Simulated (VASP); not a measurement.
# CdIr: structure and properties in VASP

Aim: relax CdIr, then compute properties on the relaxed cell. The steps: relaxing cell and atoms (PBE), second relaxation, density, ELF and potential (PBE), bands along the symmetry lines (PBE), density of states (PBE), bands along the symmetry lines (PBE + SOC) and zone-centre phonons (PBE). The cell is generated by rule, not measured, and may not be a known phase.

Program: VASP 6.6.1. Level of theory: PBE; plane waves and PAW (Cd, Ir), in the first sound run; inputs show where later runs differ. Results are calculated unless marked as measured.

Report form: the programs' logs are mostly left out.

## (1) Starting point

Before any relaxation, the start is as follows. It takes space group P6/mmm (No. 191, hexagonal). The conventional cell has a = 3.285 Å, b = 3.285 Å, c = 4.448 Å, α = 90.00°, β = 90.00°, γ = 120.00°. Nearest to Cd lie 2 Ir at 2.22 Å. Nearest to Ir lie 2 Cd at 2.22 Å. Farther neighbours are not listed.

As a file:

```xyz
2
Lattice="3.2854 0.0000 0.0000 -1.6427 2.8452 0.0000 0.0000 0.0000 4.4478" Properties=species:S:1:pos:R:3 pbc="T T T"
Cd    0.0000    0.0000    0.0000
Ir    0.0000    0.0000    2.2239
```

## (2) Relaxing cell and atoms (PBE)

Properties are meant for the cell that this level of theory prefers, so cell and atoms are relaxed first (ISIF = 3) until forces and stress are small; EDIFFG sets the threshold. PBE, the usual starting point, adds the gradient of the density.

File INCAR:

```
SYSTEM = CdIr
PREC = Accurate
ENCUT = 400
EDIFF = 1E-06
NELM = 100
ISMEAR = 0
SIGMA = 0.05
LREAL = .FALSE.
ALGO = Normal
GGA = PE
LORBIT = 11
LWAVE = .FALSE.
LCHARG = .FALSE.
IBRION = 2
NSW = 60
ISIF = 3
EDIFFG = -0.01
```

File POSCAR:

```
CdIr
1.0
    3.2853797500      0.0000000000      0.0000000000
   -1.6426898800      2.8452223300      0.0000000000
    0.0000000000      0.0000000000      4.4478366900
Cd Ir
1 1
Direct
    0.0000000000      0.0000000000      0.0000000000
    0.0000000000      0.0000000000      0.5000000000
```

File KPOINTS:

```
Automatic mesh
0
Gamma
8 8 5
0 0 0
```

Potentials, in the order of the species: Cd and Ir (PBE family, release 64).

On the command line:

```
mpirun -np 1 vasp_std
```

Elapsed: 2.5 min, on 1 MPI rank of AMD EPYC 7R43, shared host; peak memory 0.13 GiB.

This run has no spin polarisation. Its electron count is odd, so without a moment it is a metal by construction. The k-mesh is coarse for a metal. After so large a change of volume the plane waves of the start cell no longer fit, so the final stress carries a basis-set error. The run keeps the 24 symmetry operations of its start, so it cannot find a distortion of lower symmetry.

Step by step:

```csv
step,energy less that of the first step (eV),largest force (eV/Å),pressure (GPa),volume (Å³)
1,0.0000,0.0000,29.02,41.58
2,2.6056,0.0000,-63.30,56.24
3,-2.4764,0.0000,-23.18,50.65
4,-2.6200,0.0000,-21.51,49.65
5,-2.7682,0.0000,-15.83,46.76
6,-2.7809,0.0000,-17.27,47.26
7,-2.7787,0.0000,-16.73,47.06
8,-3.8090,0.0000,6.83,35.13
9,-3.8332,0.0000,0.97,36.28
10,-3.8326,0.0000,1.90,36.07
11,-3.8357,0.0000,-1.79,37.02
12,-3.8373,0.0000,-0.45,36.66
13,-3.8386,0.0000,0.01,36.59
```

```csv
cell as run,before,after,change
a (Å),3.285,2.762,-15.9 %
b (Å),3.285,2.762,-15.9 %
c (Å),4.448,5.537,+24.5 %
volume (Å³/atom),20.79,18.29,-12.0 %
```

The relaxed structure:

```xyz
2
Lattice="2.7623 0.0000 0.0000 -1.3811 2.3922 0.0000 0.0000 0.0000 5.5371" Properties=species:S:1:pos:R:3 pbc="T T T"
Cd    0.0000    0.0000    0.0000
Ir    0.0000    0.0000    2.7685
```

Numbers from this step:

```
electrons                       : 21
bands                           : 14
irreducible k-points            : 30
symmetry operations             : 24
free energy (TOTEN)             : -8.461 eV
energy at zero smearing         : -8.458 eV
Fermi energy                    : 4.887 eV
pressure                        : 0.008532 GPa
metallic                        : yes
SCF cycles over all ionic steps : 119
```

It ends with forces that vanish by symmetry and a pressure of 0.01 GPa.

## (3) Second relaxation

The basis stayed that of the start cell while the cell moved. A rerun from the cell reached resets it; the error of the finite cutoff stays. The mesh changes with the cell too.

INCAR is that of step 2.

File POSCAR:

```
CdIr
1.0
    2.7622693308      0.0000000008      0.0000000000
   -1.3811346689      2.3921954151      0.0000000000
    0.0000000000      0.0000000000      5.5370775334
Cd Ir
1 1
Direct
    0.0000000000      0.0000000000      0.0000000000
    0.0000000000      0.0000000000      0.5000000000
```

File KPOINTS:

```
Automatic mesh
0
Gamma
9 9 4
0 0 0
```

On the command line:

```
mpirun -np 1 vasp_std
```

Run time: 39 s. Hardware: 1 MPI rank; peak memory 0.11 GiB.

Relaxation path:

```csv
step,energy less that of the first step (eV),largest force (eV/Å),pressure (GPa),volume (Å³)
1,0.0000,0.0000,-0.59,36.59
2,-0.0002,0.0000,1.17,36.23
3,-0.0009,0.0000,0.32,36.40
4,-0.0011,0.0000,-0.02,36.51
5,-0.0011,0.0000,0.03,36.49
```

```csv
"conventional cell, symmetrised",before,after,change
a (Å),2.762,2.752,-0.4 %
b (Å),2.762,2.752,-0.4 %
c (Å),5.537,5.562,+0.4 %
volume (Å³/atom),18.29,18.25,-0.3 %
```

Final coordinates:

```cif
data_structure
_symmetry_space_group_name_H-M 'P 1'
_symmetry_Int_Tables_number 1
_cell_length_a 2.7525
_cell_length_b 2.7525
_cell_length_c 5.5618
_cell_angle_alpha 90.000
_cell_angle_beta 90.000
_cell_angle_gamma 120.000
_cell_volume 36.49
loop_
_atom_site_label
_atom_site_type_symbol
_atom_site_fract_x
_atom_site_fract_y
_atom_site_fract_z
_atom_site_occupancy
Cd1 Cd 0.00000 0.00000 0.00000 1
Ir2 Ir 0.00000 0.00000 0.50000 1
```

This step gave:

* irreducible k-points: 36
* free energy (TOTEN): -8.518 eV
* energy at zero smearing: -8.516 eV
* Fermi energy: 4.988 eV
* pressure: 0.02925 GPa
* SCF cycles over all ionic steps: 38

It ends with forces that vanish by symmetry and a pressure of 0.03 GPa.

## (4) Density, ELF and potential (PBE)

A single point on the relaxed cell gives a clean self-consistent state, with density, ELF and potential written out.

INCAR, as its differences from that of step 3:

```diff
@@ -12,6 +12,5 @@
 LWAVE = .FALSE.
-LCHARG = .FALSE.
-IBRION = 2
-NSW = 60
-ISIF = 3
-EDIFFG = -0.01
+LCHARG = .TRUE.
+ISIF = 2
+LELF = .TRUE.
+LVHAR = .TRUE.
```

File POSCAR:

```
CdIr
1.0
    2.7524949481      0.0000000008      0.0000000000
   -1.3762474775      2.3837305513      0.0000000000
    0.0000000000      0.0000000000      5.5618264489
Cd Ir
1 1
Direct
    0.0000000000      0.0000000000      0.0000000000
    0.0000000000      0.0000000000      0.5000000000
```

KPOINTS is that of step 3.

On the command line:

```
mpirun -np 1 vasp_std
```

The job ended after 22 s (1 MPI rank; peak memory 0.11 GiB).

Numbers from this step:

```
SCF cycles              : 13
free energy (TOTEN)     : -8.517 eV
energy at zero smearing : -8.515 eV
pressure                : 0.01533 GPa
```

Valence electrons inside each PAW sphere by angular momentum. Sphere charges, by row:

```csv
atom,s (e),p (e),d (e),tot (e)
Cd1,0.563,0.394,9.487,10.44
Ir2,0.649,0.467,6.915,8.032
```

Valence density in the ac plane at fractional y = 0.000, with atoms of Cd and Ir within 0.2 Å of it. It is the smooth field of the valence electrons, not physical close to the nuclei.

Ten even steps from '0' (0.1 e/Å³) to '9' (9.8 e/Å³):
```
87521000001257
55310000000135
32110000000112
11000000000001
00000000000000
00000000000000
00000000000000
00000000000000
00000000000000
11000000000001
11100000000011
21110000000111
22110000000112
22110000000112
22110000000112
21110000000111
11100000000011
11000000000001
00000000000000
00000000000000
00000000000000
00000000000000
00000000000000
11000000000001
32110000000112
55310000000135
87521000001257
98531000001358
```
Columns run along a (2.8 Å), rows up along c (5.6 Å). Atoms in or near the plane, at fractional coordinates: Cd at (0.00, 0.00), Ir at (0.00, 0.50).

ELF in the ac plane at fractional y = 0.000, with atoms of Cd and Ir within 0.2 Å of it. It is the smooth field of the valence electrons, not physical close to the nuclei.

Values, 24 rows by 14 columns, each cell a mean:
```
0.00 0.00 0.03 0.15 0.28 0.26 0.21 0.23 0.21 0.26 0.28 0.15 0.03 0.00
0.04 0.06 0.13 0.24 0.29 0.23 0.20 0.23 0.20 0.23 0.29 0.24 0.13 0.06
0.18 0.20 0.25 0.28 0.24 0.19 0.19 0.21 0.19 0.19 0.24 0.28 0.25 0.20
0.26 0.26 0.25 0.22 0.19 0.18 0.18 0.17 0.18 0.18 0.19 0.22 0.25 0.26
0.23 0.23 0.22 0.21 0.20 0.18 0.16 0.15 0.16 0.18 0.20 0.21 0.22 0.23
0.30 0.29 0.28 0.26 0.23 0.19 0.16 0.15 0.16 0.19 0.23 0.26 0.28 0.29
0.36 0.35 0.34 0.31 0.27 0.24 0.21 0.19 0.21 0.24 0.27 0.31 0.34 0.35
0.31 0.32 0.35 0.35 0.32 0.28 0.26 0.25 0.26 0.28 0.32 0.35 0.35 0.32
0.15 0.18 0.26 0.33 0.35 0.31 0.30 0.31 0.30 0.31 0.35 0.33 0.26 0.18
0.03 0.05 0.11 0.23 0.32 0.34 0.34 0.35 0.34 0.34 0.32 0.23 0.11 0.05
0.00 0.01 0.03 0.11 0.24 0.33 0.36 0.38 0.36 0.33 0.24 0.11 0.03 0.01
0.36 0.00 0.01 0.06 0.19 0.32 0.37 0.40 0.37 0.32 0.19 0.06 0.01 0.00
0.00 0.00 0.02 0.09 0.23 0.33 0.37 0.39 0.37 0.33 0.23 0.09 0.02 0.00
0.02 0.04 0.10 0.21 0.31 0.34 0.34 0.36 0.34 0.34 0.31 0.21 0.10 0.04
0.13 0.16 0.24 0.32 0.35 0.32 0.31 0.32 0.31 0.32 0.35 0.32 0.24 0.16
0.29 0.31 0.34 0.35 0.32 0.28 0.26 0.26 0.26 0.28 0.32 0.35 0.34 0.31
0.36 0.35 0.34 0.32 0.28 0.24 0.21 0.20 0.21 0.24 0.28 0.32 0.34 0.35
0.32 0.31 0.30 0.28 0.24 0.20 0.17 0.16 0.17 0.20 0.24 0.28 0.30 0.31
0.23 0.23 0.22 0.21 0.20 0.18 0.16 0.15 0.16 0.18 0.20 0.21 0.22 0.23
0.26 0.26 0.24 0.21 0.19 0.18 0.18 0.17 0.18 0.18 0.19 0.21 0.24 0.26
0.20 0.22 0.26 0.27 0.23 0.19 0.19 0.20 0.19 0.19 0.23 0.27 0.26 0.22
0.06 0.07 0.15 0.25 0.28 0.22 0.20 0.23 0.20 0.22 0.28 0.25 0.15 0.07
0.00 0.01 0.04 0.16 0.29 0.25 0.21 0.23 0.21 0.25 0.29 0.16 0.04 0.01
0.13 0.00 0.01 0.12 0.27 0.27 0.21 0.23 0.21 0.27 0.27 0.12 0.01 0.00
```
Columns run along a (2.8 Å), rows up along c (5.6 Å). Atoms in or near the plane, at fractional coordinates: Cd at (0.00, 0.00), Ir at (0.00, 0.50).

Electrostatic potential energy in the ac plane at fractional y = 0.000, with atoms of Cd and Ir within 0.2 Å of it. With pseudopotentials it is smooth inside the atoms' cores, unlike the true potential.

Ten even steps from '_' (-48 eV) to '@' (3 eV):
```
********####%%%%%%####******
********####%%@@%%####******
******####%%@@@@@@%%####****
########%%@@@@@@@@@@%%######
####%%%%@@@@@@@@@@@@@@%%%%##
%%%%@@@@@@@@@@@@@@@@@@@@@@%%
@@@@@@@@@@@@@@@@@@@@@@@@@@@@
%%%%@@@@@@@@@@@@@@@@@@@@@@%%
####%%%%@@@@@@@@@@@@@@%%%%##
==++**##%%@@@@@@@@@@%%##**++
::::--++##%%@@@@@@%%##++--::
____..--++##%%@@%%##++--..__
______::==##%%@@%%##==::____
______..==##%%@@%%##==..____
______::==##%%@@%%##==::____
____..--++##%%@@%%##++--..__
::::--++##%%@@@@@@%%##++--::
==++**##%%@@@@@@@@@@%%##**++
####%%%%@@@@@@@@@@@@@@%%%%##
%%%%@@@@@@@@@@@@@@@@@@@@@@%%
@@@@@@@@@@@@@@@@@@@@@@@@@@@@
%%%%@@@@@@@@@@@@@@@@@@@@@@%%
####%%%%@@@@@@@@@@@@@@%%%%##
########%%@@@@@@@@@@%%######
******####%%@@@@@@%%####****
********####%%@@%%####******
********####%%%%%%####******
**********##%%%%%%##********
```
Columns run along a (2.8 Å; values clipped at the 3rd and 97th percentile), rows up along c (5.6 Å). Atoms in or near the plane, at fractional coordinates: Cd at (0.00, 0.00), Ir at (0.00, 0.50).

In this run the pressure is 0.02 GPa, small enough to go on.

## (5) Bands along the symmetry lines (PBE)

The mesh alone shows little of the dispersion and can miss band extrema, so KPOINTS_OPT adds a path through the symmetry points after the self-consistent cycle.

INCAR, as its differences from that of step 4:

```diff
@@ -12,5 +12,2 @@
 LWAVE = .FALSE.
-LCHARG = .TRUE.
-ISIF = 2
-LELF = .TRUE.
-LVHAR = .TRUE.
+LCHARG = .FALSE.
```

POSCAR is that of step 4.

KPOINTS is that of step 4.

File KPOINTS_OPT:

```
Line mode
16
Line-mode
Reciprocal
  0.00000000   0.00000000   0.00000000 GAMMA
  0.50000000   0.00000000   0.00000000 M

  0.50000000   0.00000000   0.00000000 M
  0.33333333   0.33333333   0.00000000 K

  0.33333333   0.33333333   0.00000000 K
  0.00000000   0.00000000   0.00000000 GAMMA

  0.00000000   0.00000000   0.00000000 GAMMA
  0.00000000   0.00000000   0.50000000 A

  0.00000000   0.00000000   0.50000000 A
  0.50000000   0.00000000   0.50000000 L

  0.50000000   0.00000000   0.50000000 L
  0.33333333   0.33333333   0.50000000 H

  0.33333333   0.33333333   0.50000000 H
  0.00000000   0.00000000   0.50000000 A

  0.50000000   0.00000000   0.50000000 L
  0.50000000   0.00000000   0.00000000 M

  0.33333333   0.33333333   0.00000000 K
  0.33333333   0.33333333   0.50000000 H
```

On the command line:

```
mpirun -np 1 vasp_std
```

Wall time 47 s (1 MPI rank); peak memory 0.11 GiB.

Spin-orbit coupling is off here; with elements this heavy it splits and shifts levels by tenths of an eV or more.

The electronic bands at the labelled points (eV, zero at the Fermi level; # counts the bands kept):

```csv
point,#5,#6,#7,#8,#9,#10
Γ,-6.04,-2.30,-2.30,-2.21,0.40,0.40
0.47 of the way,-4.70,-2.69,-2.52,-0.77,0.04,1.13
M,-3.37,-1.79,-1.45,-0.37,1.81,3.46
0.53 of the way,-3.06,-1.63,-1.43,-1.25,0.89,3.58
K,-2.74,-2.34,-2.34,-1.40,2.96,2.96
0.47 of the way,-3.50,-3.50,-2.75,-0.47,0.48,1.74
Γ,-6.04,-2.30,-2.30,-2.21,0.40,0.40
0.47 of the way,-6.34,-3.23,-2.30,-2.30,0.37,0.37
A,-7.35,-3.95,-2.30,-2.30,0.34,0.34
0.47 of the way,-5.59,-3.23,-2.60,-1.38,-0.77,-0.03
L,-4.16,-1.91,-0.47,0.41,1.24,1.81
0.47 of the way,-3.75,-1.78,-1.27,-0.61,1.25,1.74
H,-2.68,-2.65,-2.65,-1.60,2.92,3.80
0.53 of the way,-4.87,-3.36,-2.79,-1.50,-0.35,0.05
A,-7.35,-3.95,-2.30,-2.30,0.34,0.34
jump to L,-4.16,-1.91,-0.47,0.41,1.24,1.81
0.53 of the way,-3.80,-1.84,-0.70,-0.41,1.81,2.10
M,-3.37,-1.79,-1.45,-0.37,1.81,3.46
jump to K,-2.74,-2.34,-2.34,-1.40,2.96,2.96
0.53 of the way,-2.73,-2.50,-2.50,-1.51,3.38,3.39
H,-2.68,-2.65,-2.65,-1.60,2.92,3.80
```

Of the projections kept (Cd, Ir), the largest for each band there; the rest of the weight can lie on other orbitals:

```csv
point,#5,#6,#7,#8,#9,#10
Γ,Ir 0.84,Ir 1.00,Ir 1.00,Ir 0.52,Ir 0.99,Ir 0.99
M,Ir 0.94,Ir 0.69,Cd 0.74,Ir 0.99,Ir 1.00,Ir 0.81
K,Ir 0.99,Ir 0.96,Ir 0.96,Ir 0.78,Cd 0.83,Cd 0.83
Γ,Ir 0.84,Ir 1.00,Ir 1.00,Ir 0.52,Ir 0.99,Ir 0.99
A,Cd 0.88,Ir 0.88,Ir 1.00,Ir 1.00,Ir 1.00,Ir 1.00
L,Ir 0.90,Ir 0.92,Ir 1.00,Cd 0.67,Cd 0.87,Ir 1.00
```

There is no gap at this level.

## (6) Density of states (PBE)

Here the states are counted by energy and projected on the atoms. The mesh is finer than in the run before.

INCAR, as its differences from that of step 5:

```diff
@@ -5,3 +5,3 @@
 NELM = 100
-ISMEAR = 0
+ISMEAR = -5
 SIGMA = 0.05
@@ -13 +13,2 @@
 LCHARG = .FALSE.
+NEDOS = 2001
```

POSCAR is that of step 5.

File KPOINTS:

```
Automatic mesh
0
Gamma
14 14 6
0 0 0
```

On the command line:

```
mpirun -np 1 vasp_std
```

It took 44 s on 1 MPI rank; peak memory 0.12 GiB.

With tetrahedra the forces and stress of a metal are not exact derivatives of the energy.

This step gave:

| Quantity | Value |
| --- | --- |
| irreducible k-points | 96 |
| free energy (TOTEN) | -8.489 eV |
| Fermi energy | 5.025 eV |
| pressure | 0.2099 GPa |
| DOS at the Fermi level | 2.183 states/eV/cell |

The density of states has structure finer than the step of the table below, so its rows give means over 0.5 eV, whole bins alone (the curve runs from -11.8 to 3.98 eV). Peaks (eV: height): total -10.08: 4.11, -9.89: 4.58, -9.45: 7.91, -9.06: 6.01, -8.62: 10.2, -8.51: 8.30, -2.91: 3.35; Ir d -2.91: 2.24, -2.63: 2.27, -2.24: 1.53, -1.96: 2.19, -1.52: 1.68, -0.37: 2.37, -0.02: 1.88; Cd d -9.89: 4.14, -9.45: 7.19, -9.06: 5.54, -8.62: 9.61, -8.51: 7.81.

States under -11.8 eV and over 4.0 eV are left out. Density of states against energy, zero at the Fermi level; means over each step; values in states/eV/cell:

```csv
energy (eV),total,Ir d,Cd d
-11.0,0,0,0
-10.5,1.31,9.6e-4,1.15
-10.0,2.64,0.00292,2.34
-9.5,4.61,0.0270,4.20
-9.0,4.76,0.0371,4.38
-8.5,5.87,0.0230,5.43
-8.0,1.02,0.00240,0.821
-7.5,0.257,0.00367,0.0228
-7.0,0.301,0.0107,0.0211
-6.5,0.352,0.0280,0.0213
-6.0,0.472,0.0791,0.0244
-5.5,0.708,0.227,0.0281
-5.0,1.32,0.706,0.0311
-4.5,1.25,0.697,0.0263
-4.0,1.35,0.840,0.0292
-3.5,1.34,0.910,0.0348
-3.0,2.45,1.66,0.0702
-2.5,2.38,1.58,0.0615
-2.0,2.08,1.43,0.0513
-1.5,1.83,1.36,0.0318
-1.0,2.08,1.48,0.0329
-0.5,2.35,1.84,0.0289
0.0,1.99,1.57,0.0286
0.5,1.26,0.846,0.0313
1.0,1.13,0.580,0.0438
1.5,0.660,0.370,0.0237
2.0,0.682,0.300,0.0311
2.5,0.591,0.195,0.0288
3.0,0.756,0.200,0.0389
3.5,0.936,0.224,0.0477
```

The finer mesh and the other smearing move the Fermi level by +0.04 eV from the 9×9×4 run, a small shift, which tests the Fermi level alone. Of the states within 0.3 eV of the Fermi level, the largest shares in the PAW spheres are Ir d 79 %. The rest lies in smaller channels or between the spheres.

## (7) Bands along the symmetry lines (PBE + SOC)

This step: PBE, spin-orbit coupling; plane waves and PAW (Cd, Ir); invented cell (VASP 6.6.1).

Levels along the symmetry lines show where the bands peak and cross; KPOINTS_OPT computes them in the converged potential. Spin-orbit coupling needs spinors and the noncollinear program, where each band holds one electron.

File INCAR:

```
SYSTEM = CdIr
PREC = Accurate
ENCUT = 400
EDIFF = 1E-06
NELM = 100
ISMEAR = 0
SIGMA = 0.05
LREAL = .FALSE.
ALGO = Normal
GGA = PE
LNONCOLLINEAR = .TRUE.
MAGMOM = 0 0 0 0 0 0
NBANDS = 32
GGA_COMPAT = .FALSE.
LASPH = .TRUE.
LSORBIT = .TRUE.
LMAXMIX = 4
LORBIT = 11
LWAVE = .FALSE.
LCHARG = .FALSE.
```

POSCAR is that of step 6.

File KPOINTS:

```
Automatic mesh
0
Gamma
8 8 4
0 0 0
```

KPOINTS_OPT is that of step 5.

On the command line:

```
mpirun -np 1 vasp_ncl
```

The job ended after 3.6 min (1 MPI rank; peak memory 0.2 GiB).

(Continued in part 2 of 2.)

[Lines on the potential files, build, host, timing and source positions are cut from VASP's logs without a mark.]

[Logs are printed without paths, hosts, clocks, repeated set-up lines and the standing remarks that a program may print on its own settings, such as how far it seeks lower states.]

[Hosts, paths, dates, database ids (printed as entryN), source tags and the programs' standing remarks are cut or masked in the printed files.]

[A measured line is paired with the nearest computed mode of its activity, which favours agreement.]

[In band tables of VASP the shares of atoms and orbitals are scaled to a sum of 1 inside the atoms' spheres.]
